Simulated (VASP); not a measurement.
Computed with exact exchange on PBE orbitals, VASP's PBE PAW potentials (set 64) (plane waves; VASP).

VASP input:

### KPOINTS
```
Automatic
0
gamma
  4 4 4
```

INCAR:
```
# general
SYSTEM  =NaF
PREC    =Normal
ENCUT   =500   # plane-wave cut-off (eV)
LREAL   =.FALSE.
LASPH   =.TRUE.   # aspherical one-centre terms
ISYM    =3

# electronic loop
EDIFF   =1E-8   # SCF stop (eV)
NELM    =1   # most electronic steps
ALGO    =Eigenval

# smearing
ISMEAR  =0   # Gaussian
SIGMA   =0.01   # width (eV)

# functional
GGA     =PE   # PBE
AGGAC   =0.0
ALDAC   =0.0
LHFCALC =.TRUE.
AEXX    =1.0
PRECFOCK=Normal

# output
LWAVE   =.FALSE.
LCHARG  =.FALSE.
```

File POSCAR:
```
NaF
2.3454640
  0.0000000000   1.0000000000   1.0000000000
  1.0000000000   0.0000000000   1.0000000000
  1.0000000000   1.0000000000   0.0000000000
Na F
1 1
Cart
  0.0000000000   0.0000000000   0.0000000000
  1.0000000000   1.0000000000   1.0000000000
```

POTCAR, in this order: Na_sv_GW F_GW_new (PBE.64 set). Program: vasp_std. Read from the step before: WAVECAR.

What VASP printed:

### OUTCAR
```
 ion  position               nearest neighbor table
   1  0.000  0.000  0.000-   2 2.35   2 2.35   2 2.35   2 2.35   2 2.35   2 2.35
   2  0.500  0.500  0.500-   1 2.35   1 2.35   1 2.35   1 2.35   1 2.35   1 2.35
  LATTYP: Found a face centered cubic cell.
 ALAT       =     4.6909280000
 Subroutine PRICEL returns:
 Original cell was already a primitive cell.
 Subroutine GETGRP returns: Found 48 space group operations
The static configuration has the point symmetry O_h .
The dynamic configuration has the point symmetry O_h .
 Subroutine INISYM returns: Found 48 space group operations
 Subroutine IBZKPT returns following result:
 Found      8 irreducible k-points:

 Following reciprocal coordinates:
            Coordinates               Weight
  0.000000  0.000000  0.000000      1.000000
  0.250000  0.000000  0.000000      8.000000
  0.500000  0.000000  0.000000      4.000000
  0.250000  0.250000  0.000000      6.000000
  0.500000  0.250000  0.000000     24.000000
 -0.250000  0.250000  0.000000     12.000000
  0.500000  0.500000  0.000000      3.000000
 -0.250000  0.500000  0.250000      6.000000
 Subroutine IBZKPT_HF returns following result:
   k-points           NKPTS =      8   k-points in BZ     NKDIM =     64   number of bands    NBANDS=     12
   number of dos      NEDOS =    301   number of ions     NIONS =      2
   total plane-waves  NPLWV =   5832
   dimension x,y,z NGX =    18 NGY =   18 NGZ =   18
   dimension x,y,z NGXF=    36 NGYF=   36 NGZF=   36
   ions per type =               1   1
   PREC   = normal    normal or accurate (medium, high low for compatibility)
   ISTART =      1    job   : 0-new  1-cont  2-samecut
   ICHARG =      0    charge: 1-file 2-atom 10-const
   ISPIN  =      1    spin polarized calculation?
   LNONCOLLINEAR =      F non collinear calculations
   LSORBIT =      F    spin-orbit coupling
   INIWAV =      1    electr: 0-lowe 1-rand  2-diag
   ENCUT  =  500.0 eV  36.75 Ry    6.06 a.u.   6.05  6.05  6.05*2*pi/ulx,y,z
   NELM   =      1;   NELMIN=  2; NELMDL=  0     # of ELM steps
   EDIFF  = 0.1E-07   stopping-criterion for ELM
   LREAL  =      F    real-space projection
   NLSPLINE    = F    spline interpolate recip. space projectors
   LMAXMIX     =    2 max onsite mixed and CHGCAR
   VOSKOWN=      0    Vosko Wilk Nusair interpolation
   EDIFFG = 0.1E-06   stopping-criterion for IOM
   NSW    =      0    number of steps for IOM
   NBLOCK =      1;   KBLOCK =      1    inner block; outer block
   IBRION =     -1    ionic relax: 0-MD 1-quasi-New 2-CG
   NFREE  =      0    steps in history (QN), initial steepest desc. (CG)
   ISIF   =      0    stress and relaxation
   ISYM   =      3    0-nonsym 1-usesym 2-fastsym
   TEIN   =    0.0    initial temperature
   TEBEG  =    0.0;   TEEND  =   0.0 temperature during run
   SMASS  =  -3.00    Nose mass-parameter (am)
   PSTRESS=    0.0 pullay stress
   NELECT =      16.0000    total number of electrons
   EFERMI =   0.00;   METHOD = LEGACY
   ISMEAR =     0;   SIGMA  =   0.01  broadening in eV -4-tet -1-fermi 0-gaus
   IALGO  =      3    algorithm
   LDIAG  =      T    sub-space diagonalisation (order eigenvalues)
   IMIX   =      1    mixing-type and parameters
     AMIX     =   0.40;   BMIX     =  1.00
     AMIX_MAG =   1.60;   BMIX_MAG =  1.00
     AMIN     =   0.10
   GGA     = PE    functional components
   VOSKOWN =     0    Vosko Wilk Nusair interpolation
   LHFCALC =     T    Hartree Fock is set to
   NKREDX  =     1    reduce k-point grid by
   AEXX    =    1.0000 exact exchange contribution
   HFSCREEN=    0.0000 screening length (either q_TF or 0.3 A-1)
   HFRCUT  =    0.0000 spherical cutoff for potential kernel
   AGGAX   =    0.0000 GGA exchange part
   ALDAC   =    0.0000 LDA correlation
   AGGAC   =    0.0000 GGA correlation
...
```

### OSZICAR
```
       N       E                     dE             d eps       ncg     rms          rms(c)
EIG:   1    -0.187248665769E+02   -0.18725E+02    0.00000E+00     0   0.000E+00
   1 F= -.18724867E+02 E0= -.18724867E+02  d E =-.120528E-43
```

### OUTCAR
```
------------------------ aborting loop because EDIFF is reached ----------------------------------------
  volume of cell :       25.81
      direct lattice vectors                 reciprocal lattice vectors
     0.000000000  2.345464000  2.345464000    -0.213177435  0.213177435  0.213177435
     2.345464000  0.000000000  2.345464000     0.213177435 -0.213177435  0.213177435
     2.345464000  2.345464000  0.000000000     0.213177435  0.213177435 -0.213177435
  FREE ENERGIE OF THE ION-ELECTRON SYSTEM (eV)
  ---------------------------------------------------
  free  energy   TOTEN  =       -18.7248665769 eV

  energy  without entropy=      -18.7248665769  energy(sigma->0) =      -18.72486658

  exchange ACFDT corr.  =         0.00000000  see jH, gK, PRB 81, 115126
```
(Selected blocks of OUTCAR.)

The energy is the Hartree–Fock expression evaluated once on fixed PBE orbitals. It holds no correlation energy.

The compound is NaF in the rock salt structure. This cell is one point of a volume scan, at 1.04 of the reference volume. The k-mesh is coarse (spacing up to 0.58 per Å, 2π included), so the numbers may not be converged in it.
